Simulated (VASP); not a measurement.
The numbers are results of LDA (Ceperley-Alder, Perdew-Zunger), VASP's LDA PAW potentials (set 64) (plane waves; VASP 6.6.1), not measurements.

VASP ran on this input.

INCAR:
```
SYSTEM = MoS2
PREC = Accurate
ENCUT = 300
EDIFF = 1E-6
NELM = 100
ALGO = Normal
LREAL = .FALSE.
LASPH = .TRUE.
ISMEAR = 0
SIGMA = 0.136
LMAXMIX = 4
LWAVE = .FALSE.
LCHARG = .FALSE.
ISIF = 2
```

**KPOINTS**
```
Regular mesh
0
gamma
  5 5 1
```

### POSCAR
```
MoS2
1
    3.1843000000     0.0000000000     0.0000000000
   -1.5921500000     2.7576840000     0.0000000000
    0.0000000000     0.0000000000    27.8940000000
Mo S
3 6
Direct
  0.6554860000   0.3460040000   0.3561130000
  0.3324910000   0.6811380000   0.5873310000
  0.0191330000   0.0037330000   0.8212070000
  0.3180930000   0.6512390000   0.1811720000
 -0.0113170000   0.0174150000   0.3015620000
  0.0142290000   0.0022860000   0.4125020000
  0.6778950000   0.3451050000   0.5304330000
  0.6619430000   0.3141140000   0.6431490000
  0.3320460000   0.6389670000   0.7647130000
```

POTCAR, in this order: Mo_sv S (LDA.64 set). Program: vasp_std.

The resulting files:

File OUTCAR:
```
 ion  position               nearest neighbor table
   1  0.655  0.346  0.356-   6 2.37   5 2.38   5 2.39   5 2.40   6 2.40   6 2.50
   2  0.332  0.681  0.587-   8 2.34   7 2.40   8 2.42   7 2.42   7 2.46   8 2.47
   3  0.019  0.004  0.821-   9 2.36   9 2.45   9 2.47
   4  0.318  0.651  0.181-
   5  0.989  0.017  0.302-   1 2.38   1 2.39   1 2.40
   6  0.014  0.002  0.413-   1 2.37   1 2.40   1 2.50
   7  0.678  0.345  0.530-   2 2.40   2 2.42   2 2.46
   8  0.662  0.314  0.643-   2 2.34   2 2.42   2 2.47
   9  0.332  0.639  0.765-   3 2.36   3 2.45   3 2.47
  LATTYP: Found a hexagonal cell.
 ALAT       =     3.1843000000
 C/A-ratio  =     8.7598530289
 Subroutine PRICEL returns:
 Original cell was already a primitive cell.
 Subroutine GETGRP returns: Found  1 space group operations
The static configuration has the point symmetry C_1 .
The dynamic configuration has the point symmetry C_1 .
 Subroutine INISYM returns: Found  1 space group operations
 Subroutine IBZKPT returns following result:
 Found     13 irreducible k-points:

 Following reciprocal coordinates:
            Coordinates               Weight
  0.000000  0.000000  0.000000      1.000000
  0.200000 -0.000000  0.000000      2.000000
  0.000000  0.200000  0.000000      2.000000
 -0.200000  0.200000  0.000000      2.000000
  0.400000 -0.000000  0.000000      2.000000
  0.000000  0.400000  0.000000      2.000000
 -0.400000  0.400000  0.000000      2.000000
  0.200000  0.200000  0.000000      2.000000
 -0.200000  0.400000  0.000000      2.000000
 -0.400000  0.200000  0.000000      2.000000
  0.400000  0.200000  0.000000      2.000000
 -0.200000 -0.400000  0.000000      2.000000
  0.400000  0.400000  0.000000      2.000000
   k-points           NKPTS =     13   k-points in BZ     NKDIM =     13   number of bands    NBANDS=     46
   number of dos      NEDOS =    301   number of ions     NIONS =      9
   total plane-waves  NPLWV =  51840
   dimension x,y,z NGX =    18 NGY =   18 NGZ =  160
   dimension x,y,z NGXF=    36 NGYF=   36 NGZF=  320
   ions per type =               3   6
   PREC   = accura    normal or accurate (medium, high low for compatibility)
   ISTART =      0    job   : 0-new  1-cont  2-samecut
   ICHARG =      2    charge: 1-file 2-atom 10-const
   ISPIN  =      1    spin polarized calculation?
   LNONCOLLINEAR =      F non collinear calculations
   LSORBIT =      F    spin-orbit coupling
   INIWAV =      1    electr: 0-lowe 1-rand  2-diag
   ENCUT  =  300.0 eV  22.05 Ry    4.70 a.u.   4.50  4.50 39.39*2*pi/ulx,y,z
   NELM   =    100;   NELMIN=  2; NELMDL= -5     # of ELM steps
   EDIFF  = 0.1E-05   stopping-criterion for ELM
   LREAL  =      F    real-space projection
   NLSPLINE    = F    spline interpolate recip. space projectors
   LMAXMIX     =    4 max onsite mixed and CHGCAR
   VOSKOWN=      0    Vosko Wilk Nusair interpolation
   EDIFFG = 0.1E-04   stopping-criterion for IOM
   NSW    =      0    number of steps for IOM
   NBLOCK =      1;   KBLOCK =      1    inner block; outer block
   IBRION =     -1    ionic relax: 0-MD 1-quasi-New 2-CG
   NFREE  =      0    steps in history (QN), initial steepest desc. (CG)
   ISIF   =      2    stress and relaxation
   ISYM   =      2    0-nonsym 1-usesym 2-fastsym
   TEIN   =    0.0    initial temperature
   TEBEG  =    0.0;   TEEND  =   0.0 temperature during run
   SMASS  =  -3.00    Nose mass-parameter (am)
   PSTRESS=    0.0 pullay stress
   NELECT =      78.0000    total number of electrons
   EFERMI =   0.00;   METHOD = LEGACY
   ISMEAR =     0;   SIGMA  =   0.14  broadening in eV -4-tet -1-fermi 0-gaus
   IALGO  =     38    algorithm
   LDIAG  =      T    sub-space diagonalisation (order eigenvalues)
   IMIX   =      4    mixing-type and parameters
     AMIX     =   0.40;   BMIX     =  1.00
...
```

File OSZICAR:
```
       N       E                     dE             d eps       ncg     rms          rms(c)
DAV:   1     0.463633095203E+03    0.46363E+03   -0.34110E+04  1580   0.998E+02
DAV:   2    -0.356436276309E+02   -0.49928E+03   -0.48427E+03  1422   0.303E+02
DAV:   3    -0.709431388489E+02   -0.35300E+02   -0.34545E+02  1572   0.681E+01
DAV:   4    -0.721317901438E+02   -0.11887E+01   -0.11810E+01  1520   0.124E+01
DAV:   5    -0.721763659667E+02   -0.44576E-01   -0.44467E-01  1586   0.219E+00    0.376E+01
DAV:   6    -0.109534828061E+03   -0.37358E+02   -0.30593E+02  1878   0.353E+01    0.468E+01
DAV:   7    -0.852939150716E+02    0.24241E+02   -0.61757E+02  1796   0.366E+01    0.665E+01
DAV:   8    -0.828034250054E+02    0.24905E+01   -0.10682E+02  1394   0.262E+01    0.312E+01
DAV:   9    -0.808057151665E+02    0.19977E+01   -0.38828E+02  1700   0.346E+01    0.293E+01
DAV:  10    -0.859952228844E+02   -0.51895E+01   -0.23334E+02  1774   0.313E+01    0.244E+01
DAV:  11    -0.685154933294E+02    0.17480E+02   -0.78322E+01  1620   0.279E+01    0.111E+01
DAV:  12    -0.674570744069E+02    0.10584E+01   -0.16804E+01  1436   0.120E+01    0.808E+00
DAV:  13    -0.673726874870E+02    0.84387E-01   -0.14561E+00  1616   0.391E+00    0.750E+00
DAV:  14    -0.672562151647E+02    0.11647E+00   -0.31812E-01  1502   0.176E+00    0.621E+00
DAV:  15    -0.672086087835E+02    0.47606E-01   -0.38886E-02  1544   0.825E-01    0.530E+00
DAV:  16    -0.671338733210E+02    0.74735E-01   -0.90527E-01  1534   0.410E+00    0.267E+00
DAV:  17    -0.672208381917E+02   -0.86965E-01   -0.25392E-01  1664   0.244E+00    0.387E+00
DAV:  18    -0.671823727792E+02    0.38465E-01   -0.12597E-01  1490   0.184E+00    0.159E+00
DAV:  19    -0.671557090070E+02    0.26664E-01   -0.63120E-02  1632   0.106E+00    0.108E+00
DAV:  20    -0.671465805347E+02    0.91285E-02   -0.48561E-03  1492   0.304E-01    0.972E-01
DAV:  21    -0.671304009387E+02    0.16180E-01   -0.80088E-03  1584   0.435E-01    0.798E-01
DAV:  22    -0.671238319648E+02    0.65690E-02   -0.23871E-03  1478   0.172E-01    0.763E-01
DAV:  23    -0.671214642648E+02    0.23677E-02   -0.35613E-04  1480   0.688E-02    0.745E-01
DAV:  24    -0.671175054504E+02    0.39588E-02   -0.28794E-04  1794   0.872E-02    0.723E-01
DAV:  25    -0.671019555418E+02    0.15550E-01   -0.57607E-03  1520   0.345E-01    0.606E-01
DAV:  26    -0.671018002863E+02    0.15526E-03   -0.82506E-04  1194   0.799E-02    0.600E-01
DAV:  27    -0.671012341710E+02    0.56612E-03   -0.48082E-05  1576   0.229E-02    0.595E-01
DAV:  28    -0.670984502837E+02    0.27839E-02   -0.26101E-04  1624   0.103E-01    0.561E-01
DAV:  29    -0.670859681431E+02    0.12482E-01   -0.89668E-03  1528   0.442E-01    0.415E-01
DAV:  30    -0.670851421446E+02    0.82600E-03   -0.12541E-03  1346   0.115E-01    0.399E-01
DAV:  31    -0.670852478424E+02   -0.10570E-03   -0.10770E-04  1328   0.326E-02    0.400E-01
DAV:  32    -0.670848557872E+02    0.39206E-03   -0.31376E-05  1552   0.317E-02    0.393E-01
DAV:  33    -0.670825315260E+02    0.23243E-02   -0.51569E-04  1536   0.156E-01    0.359E-01
DAV:  34    -0.670803795018E+02    0.21520E-02   -0.84823E-04  1584   0.162E-01    0.330E-01
DAV:  35    -0.670797395567E+02    0.63995E-03   -0.45903E-04  1384   0.876E-02    0.305E-01
DAV:  36    -0.670782792166E+02    0.14603E-02   -0.75911E-04  1760   0.165E-01    0.283E-01
DAV:  37    -0.670765679929E+02    0.17112E-02   -0.20685E-03  1528   0.251E-01    0.228E-01
DAV:  38    -0.670760050728E+02    0.56292E-03   -0.14927E-03  1464   0.172E-01    0.201E-01
DAV:  39    -0.670760496493E+02   -0.44577E-04   -0.39623E-04  1212   0.590E-02    0.193E-01
DAV:  40    -0.670760492528E+02    0.39648E-06   -0.12132E-05  1640   0.928E-03    0.192E-01
DAV:  41    -0.670760573995E+02   -0.81467E-05   -0.45923E-07   814   0.399E-03    0.193E-01
DAV:  42    -0.670760596088E+02   -0.22093E-05   -0.21713E-07   832   0.192E-03    0.193E-01
DAV:  43    -0.670758798662E+02    0.17974E-03   -0.30452E-04  1592   0.792E-02    0.188E-01
DAV:  44    -0.670758882725E+02   -0.84063E-05   -0.34464E-05  1230   0.182E-02    0.183E-01
DAV:  45    -0.670758875342E+02    0.73827E-06   -0.14976E-06   880   0.532E-03
   1 F= -.67075888E+02 E0= -.67051739E+02  d E =-.482968E-01
```

File OUTCAR:
```
------------------------ aborting loop because EDIFF is reached ----------------------------------------
  FORCE on cell =-STRESS in cart. coord.  units (eV):
  Direction    XX          YY          ZZ          XY          YZ          ZX
  --------------------------------------------------------------------------------------
  Total      -14.9333535    -13.7368978     -7.7434880      0.4058093      0.9918964     -1.3958824
  in kB      -97.6784263    -89.8524611    -50.6498241      2.6543816      6.4879517     -9.1304069
  external PRESSURE =     -79.3935705 kB  Pullay stress =       0.0000000 kB
  volume of cell :      244.95
      direct lattice vectors                 reciprocal lattice vectors
     3.184300000  0.000000000  0.000000000     0.314040762  0.181311564  0.000000000
    -1.592150000  2.757684000  0.000000000     0.000000000  0.362623129  0.000000000
     0.000000000  0.000000000 27.894000000     0.000000000  0.000000000  0.035850004
 POSITION                                       TOTAL-FORCE (eV/Angst)
 -----------------------------------------------------------------------------------
      1.53637      0.95417      9.93342         0.796423     -0.097365      0.695648
     -0.02572      1.87836     16.38301         0.766331     -0.990026     -0.499361
      0.05498      0.01029     22.90675        -0.065561     -0.474587     -1.785616
     -0.02397      1.79591      5.05361        -0.000256      0.000847      0.136151
      3.12054      0.04803      8.41177         0.033774     -0.104581     -0.224753
      0.04167      0.00630     11.50633        -0.831422      0.202248     -0.501578
      1.60916      0.95169     14.79590        -0.400071      0.085083      0.835415
      1.60771      0.86623     17.94000        -0.363481      0.902584     -0.332460
      0.04000      1.76207     21.33090         0.064262      0.475797      1.676554
 -----------------------------------------------------------------------------------
    total drift:                               -0.000341     -0.000003     -0.001669
  FREE ENERGIE OF THE ION-ELECTRON SYSTEM (eV)
  ---------------------------------------------------
  free  energy   TOTEN  =       -67.0758875342 eV

  energy  without entropy=      -67.0275907414  energy(sigma->0) =      -67.05173914
```
(Selected blocks of OUTCAR.)

**OUTCAR**
```
 val. band max:        2.6022269368   @ k =   0.0000   0.0000   0.0000

 cond. band min:       2.6774120410   @ k =  -0.2000  -0.4000   0.0000


 Fermi energy:         2.6418328373

 k-point     1 :       0.0000    0.0000    0.0000
  band No.  band energies     occupation
      1     -58.4691      2.00000
      2     -58.1823      2.00000
      3     -58.0591      2.00000
      4     -32.8351      2.00000
      5     -32.6135      2.00000
      6     -32.5922      2.00000
      7     -32.5614      2.00000
      8     -32.3793      2.00000
      9     -32.3319      2.00000
     10     -32.3186      2.00000
     11     -32.1331      2.00000
     12     -32.1320      2.00000
     13     -11.9702      2.00000
     14     -11.7402      2.00000
     15     -11.1994      2.00000
     16     -10.6746      2.00000
     17     -10.3581      2.00000
     18      -9.3957      2.00000
     19      -3.7287      2.00000
     20      -3.2876      2.00000
     21      -2.5449      2.00000
     22      -0.6012      2.00000
     23      -0.4985      2.00000
     24      -0.4691      2.00000
     25      -0.3491      2.00000
     26      -0.1327      2.00000
     27       0.2820      2.00000
     28       0.3128      2.00000
     29       0.4251      2.00000
     30       0.5341      2.00000
     31       0.5555      2.00000
     32       0.8624      2.00000
     33       0.9371      2.00000
     34       1.3092      2.00000
     35       1.9220      2.00000
     36       2.2359      1.99998
     37       2.6022      1.31955
     38       2.7091      0.48418
     39       2.7128      0.46052
     40       2.9583      0.00100
     41       4.4288      0.00000
     42       4.5221      0.00000
     43       4.5244      0.00000
     44       4.7471      0.00000
     45       4.8257      0.00000
     46       5.0858      0.00000

 k-point     2 :       0.2000   -0.0000    0.0000
  band No.  band energies     occupation
      1     -58.4559      2.00000
      2     -58.1689      2.00000
...
```

At this cut-off the stress carries a Pulay error, which pulls relaxed volumes low. The cell holds a wide vacuum, so values per volume refer to the whole cell.

The cell is a hypothetical slab with vacuum, cut through one of the MoS2 layers: the top Mo lacks its outer S atoms, and a lone S layer is left at the bottom. The atoms are also displaced from their ideal sites and weren't relaxed. The run has no spin polarization and no dipole correction. Its metallic bands and large forces belong to this cut slab, not to intact MoS2 layers, which are semiconducting. The band edges printed above are only the levels nearest the Fermi energy, not the edges of a gap.
